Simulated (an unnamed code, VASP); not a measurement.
# InBi in two plane-wave programs, part 2 of 2

One calculation is typed for both programs; each brings its own data sets. How far apart do they land? The cell is generated by rule, not measured, and may not be a known phase. The cell is taken from a series of runs on this material, whose earlier steps may have relaxed, scaled, displaced or heated it; both programs get it as it stands.

VASP 6.6.1 and the unnamed code.

So far: Starting point; the unnamed code: relaxation of cell and atoms, LDA; VASP: relaxation of cell and atoms, LDA; Comparison.

## 5. VASP: zone-centre phonons, LDA

Level of this step: LDA; plane waves and PAW (In_d, Bi_d); invented cell (VASP).

Second derivatives magnify differences that forces hide, and they need a tight electronic threshold. This pair takes another cell of the material, with 2 atoms against 4 for the pair before.

File INCAR:

```
SYSTEM = InBi
PREC = Accurate
ENCUT = 500
EDIFF = 1E-08
NELM = 120
ISMEAR = 1
SIGMA = 0.15
LREAL = .FALSE.
ALGO = Normal
GGA = CA
NBANDS = 20
LORBIT = 11
LWAVE = .FALSE.
LCHARG = .FALSE.
ISIF = 2
IBRION = 8
LASPH = .TRUE.
GGA_COMPAT = .FALSE.
KPAR = 2
```

File POSCAR:

```
InBi
1.0
    2.5198638919     -2.5196076737      0.0000000000
    2.5198638919      2.5196076737      0.0000000000
    0.0000000000      0.0000000000      4.3180766589
In Bi
1 1
Direct
    0.0000000000      0.0000000000      0.5000000000
    0.5000000000      0.5000000000      0.0000000000
```

File KPOINTS:

```
Automatic mesh
0
Gamma
10 10 8
0 0 0
```

PAW data sets: In_d and Bi_d (LDA family, release 64).

Run with:

```console
$ mpirun -np 2 vasp_std
```

Numbers of over 12 decimals in the logs are rounded to 6 here.

Log:

```text
[banner, memory and clock lines left out]
running    2 mpi-ranks, on    1 nodes
[...]
LDA part: xc-table for (Slater(with rela. corr.)+CA(PZ))
 , standard interpolation
 POSCAR, INCAR and KPOINTS ok, starting setup
[...]
entering main loop
       N       E                     dE             d eps       ncg     rms          rms(c)
DAV:   1     0.251530891642E+03    0.25153E+03   -0.14600E+04  6224   0.183E+03
DAV:   2     0.125946360197E+02   -0.23894E+03   -0.23456E+03  6244   0.422E+02
DAV:   3    -0.706462914889E+01   -0.19659E+02   -0.19447E+02  7216   0.138E+02
DAV:   4    -0.770509567386E+01   -0.64047E+00   -0.63987E+00  7612   0.267E+01
[...]
DAV:  10    -0.769882357319E+01    0.18150E-06   -0.28914E-06  9504   0.189E-02    0.421E-03
DAV:  11    -0.769882359881E+01   -0.25623E-07   -0.26851E-07  8132   0.458E-03    0.904E-04
DAV:  12    -0.769882359331E+01    0.55056E-08   -0.46067E-08  7720   0.240E-03
   1 F= -.76988236E+01 E0= -.76983745E+01  d E =-.134724E-02
[...]
RMM:   9    -0.331720433042E+00    0.52287E-06   -0.11129E-07 11624   0.214E-03    0.787E-05
RMM:  10    -0.331720368152E+00    0.64890E-07   -0.45872E-08 11655   0.962E-04    0.644E-05
RMM:  11    -0.331720373436E+00   -0.52839E-08   -0.15662E-08 11525   0.462E-04    0.470E-05
 first order change of Fermi-energy  -0.30750E-03
 force on displaced ion       2 direction 2 :   0.000  -0.856   0.000
 Linear response progress:
  Degree of freedom:   6/  6
       N       E                     dE             d eps       ncg     rms          rms(c)
RMM:   1    -0.337798618865E+00   -0.33780E+00    0.25364E-01  8764   0.724E+00
RMM:   2    -0.345930643445E+00   -0.81320E-02   -0.28960E-02 10265   0.116E+00    0.488E-02
RMM:   3    -0.346288240955E+00   -0.35760E-03   -0.39806E-03 11000   0.425E-01    0.229E-02
RMM:   4    -0.346206905812E+00    0.81335E-04   -0.54859E-04 11232   0.168E-01    0.875E-03
[...]
RMM:  12    -0.346246534324E+00    0.32405E-07    0.41720E-08 11916   0.235E-04    0.123E-05
RMM:  13    -0.346246474549E+00    0.59775E-07   -0.16299E-08 11935   0.140E-04    0.197E-05
RMM:  14    -0.346246470803E+00    0.37462E-08    0.41089E-08 11899   0.971E-05    0.260E-06
 first order change of Fermi-energy  -0.14379E-03
 force on displaced ion       2 direction 3 :  -0.000   0.000  -2.267
 Linear response finished
```

Hardware: 2 MPI ranks of AMD EPYC 9R45 (Zen 5), shared host.

Parts of OUTCAR (step 5):

```text
  Total        0.0265848      0.0275003      0.0157867     -0.0000000      0.0000000      0.0000000
  in kB        0.7768066      0.8035586      0.4612876     -0.0000000      0.0000000      0.0000000
  external PRESSURE =       0.6805509 kB  Pullay stress =       0.0000000 kB

 POSITION                                       TOTAL-FORCE (eV/Angst)
 -----------------------------------------------------------------------------------
      0.00000      0.00000      2.15904         0.000000      0.000000      0.000000
      2.51986      0.00000      0.00000        -0.000000     -0.000000      0.000000
 -----------------------------------------------------------------------------------
    total drift:                                0.000000      0.000000      0.000000

[... 2 further parts left out ...]
```

## 6. The unnamed code: zone-centre phonons, LDA

The same cell, functional (in two slightly different forms), mesh and smearing now go to the unnamed code, which takes its cutoff from its data sets.

The cell is taken from a series of runs on this material, whose earlier steps may have relaxed, scaled, displaced or heated it; both programs get it as it stands.

File input.yaml:

```yaml
crystal:
  lattice:
    - [2.5198638919, -2.5196076737, 0.0]
    - [2.5198638919, 2.5196076737, 0.0]
    - [0.0, 0.0, 4.3180766589]
  atoms:
    - { symbol: In, position: [0.0, 0.0, 0.5] }
    - { symbol: Bi, position: [0.5, 0.5, 0.0] }
kpoints:
  mp_grid: { grid: [10, 10, 8] }
hamiltonian:
  xc: lda
scf:
  occupations: { method: methfessel_paxton, width: 0.15 }
output:
  eigenvalues: true
phonons:
  method: dfpt
```

Run with:

```console
$ dft run input.yaml --threads 4 --pin off --max-ram 7168MiB --backend cpu --events-out ev --progress --plain --runs-dir out
```

Log:

```text
zone centre: on kpoints.mp_grid the ground state, and the responses unless they are solved on pairs of k-points, stand on 155 of the mesh's 800 k-points, reduced under 8 symmetry operations, with k and −k counted as one. Each operation leaves every solved displacement unchanged or reverses it
[...]
Crystal: 2 atoms, lattice volume = 54.832 Å³
[...]
k mesh reduced under 8 symmetry operations, with k and −k counted as one. Each operation leaves every solved displacement unchanged or reverses it
  ASR residual: 4.887e-5 → 0.000e0 eV/Å²; symmetrization residual: 1.400e-5 eV/Å²
  ASR residual per site (eV/Å²): 4.89e-5 6.51e-6
  Γ frequencies (cm⁻¹): 0.00 0.00 0.00 54.72 54.76 89.01
  non-analytic LO–TO correction: not included (Born effective charges unavailable; polar crystals: no LO–TO splitting at Γ)
[key lines of the parts left out:]
SCF converged after 9 iterations
Free energy (F): -17542.943623 eV
Fermi energy:    11.436542 eV
```

It took 21 s on 4 threads of Arm Neoverse V2, shared host; peak memory 0.8 GiB.

## 7. Side by side

Both answers:

```csv
quantity,unnamed code,VASP,difference
optical mode 1 to 2 (cm⁻¹),54.7,55.4,-1.21 %
optical mode 3 (cm⁻¹),89.0,91.1,-2.28 %
```

Modes are paired by rising frequency, not by their patterns, so a pair may set unlike modes beside each other; they are those without the splitting of longitudinal modes.

## 8. Results

```yaml
difference_in_volume_relaxation_of_cell_and_atoms_lda: -0.44 %
r_m_s_difference_of_the_optical_zone_centre_modes_each_program_s_sorted_by_frequency_zone_centre_phonons_lda: 1.3 cm⁻¹
difference_in_optical_mode_3_zone_centre_phonons_lda: -2.3 %
```

The difference in volume is -0.44 % (relaxation of cell and atoms, LDA), within the 1.2 % picked in this series as the mark of a large difference, as far as the stopping tolerances let one tell. Among the rows given in per cent, the largest difference of the zone-centre phonons, LDA pair is in optical mode 3, -2.3 %. How closely two codes agree says nothing of how well the functional describes the real material.

[Lines on the potential files, build, host, timing and source positions are cut from VASP's logs without a mark.]

[Logs are printed without paths, hosts, clocks, repeated set-up lines and the standing remarks that a program may print on its own settings, such as how far it seeks lower states.]

[Hosts, paths, dates, database ids (printed as entryN), source tags and the programs' standing remarks are cut or masked in the printed files.]

[VASP runs that did not converge can be left out without a line of their own.]
